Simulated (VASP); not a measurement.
All values below come from PBE GGA, VASP's PBE PAW potentials (set 64) (plane waves; VASP).

Input for VASP

INCAR:
```
ALGO = Normal
EDIFF = 1E-6
ENCUT = 525
GGA = PE
ISIF = 2
ISMEAR = 0
LASPH = T
LCHARG = F
LMAXMIX = 4
LREAL = F
LWAVE = F
NELM = 100
PREC = Accurate
SIGMA = 0.05
SYSTEM = Mg2Ge
```

**POSCAR**
```
Mg2Ge
1
    0.0000000000     3.2589000000     3.2589000000
    3.2589000000     0.0000000000     3.2589000000
    3.2589000000     3.2589000000     0.0000000000
Mg Ge
2 1
Direct
  0.2500000000   0.2500000000   0.2500000000
  0.7500000000   0.7500000000   0.7500000000
  0.0000000000   0.0000000000   0.0000000000
```

KPOINTS:
```
kpoints
0
G
 5 5 5
```

POTCAR, in this order: Mg Ge_d (PBE.64 set). Program: vasp_std.

The resulting files:

File OSZICAR:
```
       N       E                     dE             d eps       ncg     rms          rms(c)
DAV:   1     0.719510312384E+02    0.71951E+02   -0.93601E+03   280   0.212E+03
DAV:   2     0.117441730167E+00   -0.71834E+02   -0.69869E+02   265   0.383E+02
DAV:   3    -0.852209818995E+01   -0.86395E+01   -0.83962E+01   320   0.986E+01
DAV:   4    -0.877354674450E+01   -0.25145E+00   -0.25134E+00   305   0.169E+01
DAV:   5    -0.877954310042E+01   -0.59964E-02   -0.59962E-02   336   0.283E+00    0.320E+00
DAV:   6    -0.835331609408E+01    0.42623E+00   -0.61722E-01   310   0.443E+00    0.167E+00
DAV:   7    -0.827019505903E+01    0.83121E-01   -0.30746E-01   320   0.387E+00    0.553E-01
DAV:   8    -0.827141416648E+01   -0.12191E-02   -0.20367E-02   315   0.243E+00    0.127E-01
DAV:   9    -0.827132019488E+01    0.93972E-04   -0.16030E-03   330   0.768E-01    0.274E-02
DAV:  10    -0.827134853244E+01   -0.28338E-04   -0.97959E-05   285   0.839E-02    0.120E-02
DAV:  11    -0.827135809592E+01   -0.95635E-05   -0.19322E-05   305   0.479E-02    0.367E-03
DAV:  12    -0.827135817391E+01   -0.77994E-07   -0.23394E-06   314   0.174E-02
   1 F= -.82713582E+01 E0= -.82713582E+01  d E =-.113340E-10
```

### OUTCAR
```
------------------------ aborting loop because EDIFF is reached ----------------------------------------
  FORCE on cell =-STRESS in cart. coord.  units (eV):
  Direction    XX          YY          ZZ          XY          YZ          ZX
  --------------------------------------------------------------------------------------
  Total       -1.0010974     -1.0010974     -1.0010974      0.0000000      0.0000000     -0.0000000
  in kB      -23.1709487    -23.1709487    -23.1709487      0.0000000      0.0000000     -0.0000000
  external PRESSURE =     -23.1709487 kB  Pullay stress =       0.0000000 kB
  volume of cell :       69.22
      direct lattice vectors                 reciprocal lattice vectors
     0.000000000  3.258900000  3.258900000    -0.153426003  0.153426003  0.153426003
     3.258900000  0.000000000  3.258900000     0.153426003 -0.153426003  0.153426003
     3.258900000  3.258900000  0.000000000     0.153426003  0.153426003 -0.153426003
  FREE ENERGIE OF THE ION-ELECTRON SYSTEM (eV)
  ---------------------------------------------------
  free  energy   TOTEN  =        -8.2713581739 eV

  energy  without entropy=       -8.2713581739  energy(sigma->0) =       -8.27135817
```
(Selected blocks of OUTCAR.)

OUTCAR:
```
 val. band max:        3.1841561234   @ k =   0.0000   0.0000   0.0000

 cond. band min:       3.6197755555   @ k =   0.4000   0.4000   0.0000


 Fermi energy:         3.3984154030

 k-point     1 :       0.0000    0.0000    0.0000
  band No.  band energies     occupation
      1     -20.5125      2.00000
      2     -20.5125      2.00000
      3     -20.5125      2.00000
      4     -20.4971      2.00000
      5     -20.4971      2.00000
      6      -6.3022      2.00000
      7       3.1841      2.00000
      8       3.1842      2.00000
      9       3.1842      2.00000
     10       3.8771      0.00000
     11       5.8560      0.00000
     12       5.8560      0.00000
     13       5.8560      0.00000

 k-point     2 :       0.2000    0.0000    0.0000
  band No.  band energies     occupation
      1     -20.5124      2.00000
      2     -20.5122      2.00000
      3     -20.5122      2.00000
      4     -20.4971      2.00000
      5     -20.4971      2.00000
      6      -6.0011      2.00000
      7       0.8521      2.00000
      8       2.8608      2.00000
      9       2.8608      2.00000
     10       4.4564      0.00000
     11       6.3131      0.00000
     12       6.3131      0.00000
     13       7.0429      0.00000

 k-point     3 :       0.4000    0.0000    0.0000
  band No.  band energies     occupation
      1     -20.5123      2.00000
      2     -20.5117      2.00000
      3     -20.5117      2.00000
      4     -20.4970      2.00000
      5     -20.4970      2.00000
      6      -5.3294      2.00000
      7      -1.1537      2.00000
      8       2.5153      2.00000
      9       2.5154      2.00000
     10       3.9837      0.00000
     11       5.9517      0.00000
     12       5.9517      0.00000
     13       7.9581      0.00000

 k-point     4 :       0.2000    0.2000    0.0000
  band No.  band energies     occupation
      1     -20.5128      2.00000
      2     -20.5119      2.00000
      3     -20.5119      2.00000
...
```

The compound is Mg2Ge in the antifluorite structure. The cell was not relaxed at this level. The run is one of a series of settings (ENCUT = 525 against the base run), some of them coarse on purpose.
